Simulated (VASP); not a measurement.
Computed with PBE GGA, VASP's PBE PAW potentials (set 64) (plane waves; VASP 6.6.1).

VASP input:

INCAR:
```
SYSTEM=BP
PREC=Normal; ENCUT=500; LREAL=.False.
LASPH=.True.; NBANDS=609
EDIFF=1E-8; NELM=1; ALGO=Exact
ISMEAR=0; SIGMA=0.01
GGA=PE
LWAVE=.True.; LCHARG=.False.
LOPTICS=.True.
```

File POSCAR:
```
BP
1
    0.0000000000     2.2700000000     2.2700000000
    2.2700000000     0.0000000000     2.2700000000
    2.2700000000     2.2700000000     0.0000000000
B P
1 1
Direct
  0.0000000000   0.0000000000   0.0000000000
  0.2500000000   0.2500000000   0.2500000000
```

### KPOINTS
```
Automatic mesh
0
Gamma
6 6 6
0 0 0
```

POTCAR, in this order: B_GW P_GW (PBE.64 set). Program: vasp_std. Read from the step before: WAVECAR.

What VASP printed:

**OSZICAR**
```
       N       E                     dE             d eps       ncg     rms          rms(c)
DIA:   1    -0.129007396585E+02   -0.12901E+02    0.00000E+00     0   0.000E+00
   1 F= -.12900740E+02 E0= -.12900740E+02  d E =0.000000E+00
 imaginary and real dielectric function
```

### OUTCAR
```


 plasma frequency squared (from intraband transitions) (eV^2)
  --------------------------------------------------------------------------------------
       0.000       0.000       0.000
       0.000       0.000       0.000
       0.000       0.000       0.000

 plasma frequency squared (from interband transitions, int dw w eps(2)(w)) (eV^2)
  --------------------------------------------------------------------------------------
     490.763       0.000      -0.000      -0.000       0.000      -0.000
      -0.000       0.000     490.763       0.000       0.000      -0.000
       0.000       0.000       0.000       0.000     490.763       0.000
```
(Selected blocks of OUTCAR.)

File OUTCAR:
```
 val. band max:        7.1215013512   @ k =   0.0000   0.0000   0.0000

 cond. band min:       8.4584167365   @ k =   0.5000   0.5000   0.0000



 k-point     1 :       0.0000    0.0000    0.0000
  band No.  band energies     occupation
      1      -8.3287      2.00000
      2       7.1215      2.00000
      3       7.1215      2.00000
      4       7.1215      2.00000
      5      10.5227      0.00000
      6      10.5227      0.00000
      7      10.5227      0.00000
      8      14.4768      0.00000
      9      18.6363      0.00000
     10      19.1369      0.00000
     11      19.1369      0.00000
     12      22.7989      0.00000
     13      22.7989      0.00000
     14      22.7989      0.00000
     15      28.6438      0.00000
     16      37.4680      0.00000
     17      37.4680      0.00000
     18      37.4680      0.00000
     19      43.7270      0.00000
     20      43.7270      0.00000
     21      43.7270      0.00000
     22      44.6311      0.00000
     23      44.6311      0.00000
     24      49.8815      0.00000
     25      49.8815      0.00000
     26      49.8815      0.00000
     27      61.3531      0.00000
     28      61.3531      0.00000
     29      61.3531      0.00000
     30      61.6621      0.00000
     31      62.4160      0.00000
     32      62.4160      0.00000
     33      63.3461      0.00000
     34      63.3461      0.00000
     35      63.3461      0.00000
     36      70.1675      0.00000
     37      70.1675      0.00000
     38      70.1675      0.00000
     39      71.3372      0.00000
     40      71.6721      0.00000
     41      71.6721      0.00000
     42      72.6777      0.00000
     43      72.6777      0.00000
     44      72.6777      0.00000
     45      72.8165      0.00000
     46      72.8165      0.00000
     47      72.8165      0.00000
     48      73.9189      0.00000
     49      73.9189      0.00000
     50      73.9189      0.00000
     51      79.3404      0.00000
     52      79.3404      0.00000
...
```

This step diagonalises the Hamiltonian once, starting from the orbitals of the step before, to get many empty bands. Its total energy is an ordinary PBE energy, as good as the convergence of those orbitals. The band edges printed are the extremes on the 6×6×6 mesh only; the true conduction band minimum can lie between its points.

The compound is BP in the zinc blende structure. The cell was not relaxed at this level.
